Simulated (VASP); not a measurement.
# In2NO2 in VASP: single point with PBE+D3(BJ)

Aim: the single point of In2NO2 with PBE+D3(BJ).

Program: VASP 6.6.1. These are calculated values, not measurements. Logs are shortened: lines on timing, memory, paths and dates and some standing lists are left out, and cuts for length are marked.

## Step 1: The cell of the first run

The cell holds a slab with vacuum, 5 atoms: a = 3.429 Å, b = 3.429 Å, c = 21.435 Å, α = 90.00°, β = 90.00°, γ = 120.00°.

## Step 2: Single point, PBE+D3(BJ), collinear spin, ferromagnetic start

Contents of INCAR:

```
SYSTEM = In2NO2
  PREC = Accurate
  ENCUT = 520
  EDIFF = 1E-6
  ISMEAR = 0
  SIGMA = 0.05
  LREAL = .False.
  LASPH = .True.
  NELM = 200
  ALGO = Normal
  ISIF = 2
  LWAVE = .False.
  LCHARG = .False.
  ISPIN = 2
  MAGMOM = 0 0 0 0 3
  LORBIT = 11
  LDIPOL = .True.
  IDIPOL = 3
  DIPOL = 0.5 0.5 0.321
  GGA = PE
  IVDW = 12
  NBANDS = 34
  GGA_COMPAT = .False.
  NELMDL = -8
```

Contents of KPOINTS:

```
regular mesh
0
Gamma
  9 9 1
  0 0 0
```

Contents of POSCAR:

```
In2NO2
1.0
    3.4290737793      0.0000000000      0.0000000000
   -1.7145368896      2.9696650043      0.0000000000
    0.0000000000      0.0000000000     21.4352055616
In O N
2 2 1
Direct
    0.0000000000      0.0000000000      0.3562722803
    0.0000000000      0.0000000000      0.2238577085
    0.3333333333      0.6666666667      0.3935210949
    0.3333333333      0.6666666667      0.1866088939
    0.4444444444      0.5555555556      0.4434389740
```

Potentials or basis: VASP PAW PBE potentials, release 64 (In_d, O, N).

Launch:

```console
cat potpaw_PBE.64/In_d/POTCAR potpaw_PBE.64/O/POTCAR potpaw_PBE.64/N/POTCAR > POTCAR
mpirun -np 1 vasp_std > vasp.out
```

OUTCAR:

```text
SYSTEM = In2NO2
   PREC = Accurate
   ENCUT = 520
   EDIFF = 1E-6
   ISMEAR = 0
   LREAL = .False.
   LASPH = .True.
   NELM = 200
   ISIF = 2
   ISPIN = 2
   LORBIT = 11
   GGA = PE
   IVDW = 12
   NELMDL = -8
 IVDW          = 12

 ion  position               nearest neighbor table
   1  0.000  0.000  0.356-   3 2.13   3 2.13   3 2.13   5 2.56   5 2.56   2 2.84
   2  0.000  0.000  0.224-   4 2.13   4 2.13   4 2.13   1 2.84
   3  0.333  0.667  0.394-   5 1.26   1 2.13   1 2.13   1 2.13
   4  0.333  0.667  0.187-   2 2.13   2 2.13   2 2.13
   5  0.444  0.556  0.443-   3 1.26   1 2.56   1 2.56

  LATTYP: Found a hexagonal cell.
 ALAT       =     3.4290737793
 C/A-ratio  =     6.2510190626

  Lattice vectors:

 A1 = (   3.4290737793,   0.0000000000,   0.0000000000)
 A2 = (  -1.7145368896,   2.9696650043,   0.0000000000)
 A3 = (   0.0000000000,   0.0000000000,  21.4352055616)

Analysis of symmetry for initial positions (statically):
=====================================================================
 Subroutine PRICEL returns:
 Original cell was already a primitive cell.

 Routine SETGRP: Setting up the symmetry group for a
 hexagonal supercell.

 Subroutine GETGRP returns: Found  2 space group operations
 (whereof  2 operations were pure point group operations)
 out of a pool of 24 trial point group operations.

The static configuration has the point symmetry C_1h.

Analysis of symmetry for dynamics (positions and initial velocities):
=====================================================================
 Subroutine PRICEL returns:
 Original cell was already a primitive cell.

 Routine SETGRP: Setting up the symmetry group for a
 hexagonal supercell.

 Subroutine GETGRP returns: Found  2 space group operations
 (whereof  2 operations were pure point group operations)
 out of a pool of 24 trial point group operations.

The dynamic configuration has the point symmetry C_1h.

Analysis of structural, dynamic, and magnetic symmetry:
=====================================================================
 Subroutine PRICEL returns:
 Original cell was already a primitive cell.

 Routine SETGRP: Setting up the symmetry group for a
 hexagonal supercell.

 Subroutine GETGRP returns: Found  2 space group operations
 (whereof  2 operations were pure point group operations)
 out of a pool of 24 trial point group operations.

[... 142 lines left out ...]
   NGX = 13   NGY = 13   NGZ = 79

 dipolmoment           0.000000      0.000000     -0.000816 electrons x Angstroem

 number of electron      43.0000010 magnetization       1.4525479

 dipolmoment           0.000000      0.000000      0.047419 electrons x Angstroem

 Free energy of the ion-electron system (eV)
  ---------------------------------------------------
  ext. energy  EPLUGINS =         0.00000000
  ---------------------------------------------------
  free energy    TOTEN  =       -21.94414902 eV

  energy without entropy =      -21.94240434  energy(sigma->0) =      -21.94327668

 E-fermi :  -1.2720     XC(G=0):  -4.1130

 val. band max:       -1.3059811990   @ k =   0.2222   0.0000   0.0000
 cond. band min:      -1.2640205570   @ k =   0.2222   0.1111   0.0000
 fundamental gap:      0.0419606420
 Fermi energy:        -1.2720272835

 spin component 1

 k-point     1 :       0.0000    0.0000    0.0000
  band No.  band energies     occupation
      1     -27.6455      1.00000
      2     -20.4694      1.00000
      3     -17.7852      1.00000
      4     -17.3974      1.00000
      5     -17.3011      1.00000
      6     -16.9187      1.00000
[... 853 lines left out ...]
     32       7.7897      0.00000
     33       8.3407      0.00000

 [... further k-points ...]

 spin component 2

 k-point     1 :       0.0000    0.0000    0.0000
  band No.  band energies     occupation
      1     -27.1204      1.00000
      2     -20.4389      1.00000
      3     -17.6141      1.00000
      4     -17.3640      1.00000
      5     -17.2609      1.00000
      6     -16.9138      1.00000
[... 853 lines left out ...]
     32       7.9305      0.00000
     33       8.5131      0.00000

 [... further k-points ...]

 [bands above 33 left out]

------------------------ aborting loop because EDIFF is reached ----------------------------------------

 vacuum level on the upper side and lower side of the slab       (xc-potential included)         0.408        -0.414

 Edisp (eV)   -0.72057

 E8    (eV) :    -0.3202

  FORCE on cell =-STRESS in cart. coord.  units (eV):
  Direction    XX          YY          ZZ          XY          YZ          ZX
  --------------------------------------------------------------------------------------
  -------------------------------------------------------------------------------------
  Total       8.00966     6.74215     8.23538    -1.09769    -1.46792     2.54251
  in kB      58.79126    49.48770    60.44802    -8.05712   -10.77457    18.66213
  external pressure =       56.24 kB  Pullay stress =        0.00 kB

 VOLUME and BASIS-vectors are now :
 -----------------------------------------------------------------------------
  energy-cutoff  :      520.00
  volume of cell :      218.28
      direct lattice vectors                 reciprocal lattice vectors
     3.429073779  0.000000000  0.000000000     0.291623938  0.168369159  0.000000000
    -1.714536890  2.969665004  0.000000000     0.000000000  0.336738318  0.000000000
     0.000000000  0.000000000 21.435205562     0.000000000  0.000000000  0.046652223

 POSITION                                       TOTAL-FORCE (eV/Angst)
 -----------------------------------------------------------------------------------
      0.00000      0.00000      7.63677        -0.059377      0.034281     -2.070783
      0.00000      0.00000      4.79844         0.037376     -0.021579     -0.751487
     -0.00000      1.97978      8.43521        -2.690436      1.553324     -2.853050
     -0.00000      1.97978      4.00000         0.048867     -0.028214      0.385227
      0.57151      1.64981      9.50521         2.663570     -1.537813      5.290094
 -----------------------------------------------------------------------------------
    total drift:                                0.000086     -0.000049     -0.001190

  FREE ENERGIE OF THE ION-ELECTRON SYSTEM (eV)
  ---------------------------------------------------
  free  energy   TOTEN  =       -22.6647228751 eV

  energy  without entropy=      -22.6629781964  energy(sigma->0) =      -22.66385054

 vacuum level on the upper side and lower side of the slab         4.770         3.924

 total charge

# of ion       s       p       d       tot
------------------------------------------
    1        0.899   0.595   9.959  11.454
    2        0.794   0.635   9.960  11.389
    3        1.604   3.572   0.000   5.176
    4        1.582   3.365   0.000   4.947
    5        1.326   2.306   0.000   3.633
--------------------------------------------------
tot          6.205  10.474  19.919  36.599

 magnetization (x)

# of ion       s       p       d       tot
------------------------------------------
    1        0.006  -0.011   0.009   0.004
    2        0.016   0.001  -0.002   0.015
    3       -0.002   0.170   0.000   0.168
    4        0.003   0.014   0.000   0.017
    5        0.024   0.833   0.000   0.857
--------------------------------------------------
tot          0.047   1.007   0.007   1.061
```

OSZICAR:

```text
N       E                     dE             d eps       ncg     rms          rms(c)
DAV:   1     0.451590418595E+03    0.45159E+03   -0.19304E+04  3456   0.120E+03
DAV:   2     0.515107744704E+02   -0.40008E+03   -0.37705E+03  3656   0.333E+02
DAV:   3    -0.209003161700E+02   -0.72411E+02   -0.70782E+02  4426   0.159E+02
[... 21 lines left out ...]
DAV:  25    -0.219440078397E+02   -0.14891E-03   -0.15650E-05  3338   0.139E-02    0.485E-03
DAV:  26    -0.219441107009E+02   -0.10286E-03   -0.10148E-05  3164   0.116E-02    0.256E-03
DAV:  27    -0.219441419682E+02   -0.31267E-04   -0.25788E-06  3078   0.632E-03    0.147E-03
DAV:  28    -0.219441464936E+02   -0.45254E-05   -0.45852E-07  3098   0.374E-03    0.718E-04
DAV:  29    -0.219441483428E+02   -0.18492E-05   -0.19547E-07  2840   0.234E-03    0.483E-04
DAV:  30    -0.219441490156E+02   -0.67277E-06   -0.85165E-08  2578   0.180E-03
   1 F= -.22664723E+02 E0= -.22663851E+02  d E =-.174468E-02  mag=     1.4525
```

stdout:

```text
POSCAR found type information on POSCAR InO N
 POSCAR found :  3 types and       5 ions
 scaLAPACK will be used
 LDA part: xc-table for (Slater+PW92), standard interpolation
 POSCAR, INCAR and KPOINTS ok, starting setup
 FFT: planning ... GRIDC
 FFT: planning ... GRID_SOFT
 FFT: planning ... GRID
 WAVECAR not read
 entering main loop
```

Wall time 24 min (1 thread of Intel Xeon 8259CL, shared host); peak memory 0.62 GiB.

Results:

```yaml
Free_energy: -22.6647 eV
Largest_force: 6.119 eV/Å
Net_moment: 1.45 μB per cell
Site_moments: In +0.00, +0.01; O +0.17, +0.02; N +0.86 μB
Valence_electrons_inside_the_program's_atomic_spheres: In 11.45, 11.39; O 5.18, 4.95; N 3.63
Dispersion_energy_per_atom: -0.144 eV
```

Forces on the atoms (eV/Å):
```
In  -0.059  0.034 -2.071
In   0.037 -0.022 -0.751
O   -2.690  1.553 -2.853
O    0.049 -0.028  0.385
N    2.664 -1.538  5.290
```

Levels at points of the mesh, in eV from the Fermi level:
Spin up:
```
           k point  band 20  band 21  band 22  band 23  band 24  band 25
(0.00, 0.00, 0.00)    -3.16    -2.02    -1.13    -0.66     1.88     4.63
```
Spin down:
```
           k point  band 18  band 19  band 20  band 21  band 22  band 23  band 24  band 25
(0.00, 0.00, 0.00)    -3.22    -3.14    -3.13    -1.39    -0.06     1.13     2.44     4.72
```

Caveat: the standard files for N, O and F lose accuracy on very short bonds; spin-orbit coupling is left out, which moves the levels of the heavy elements.
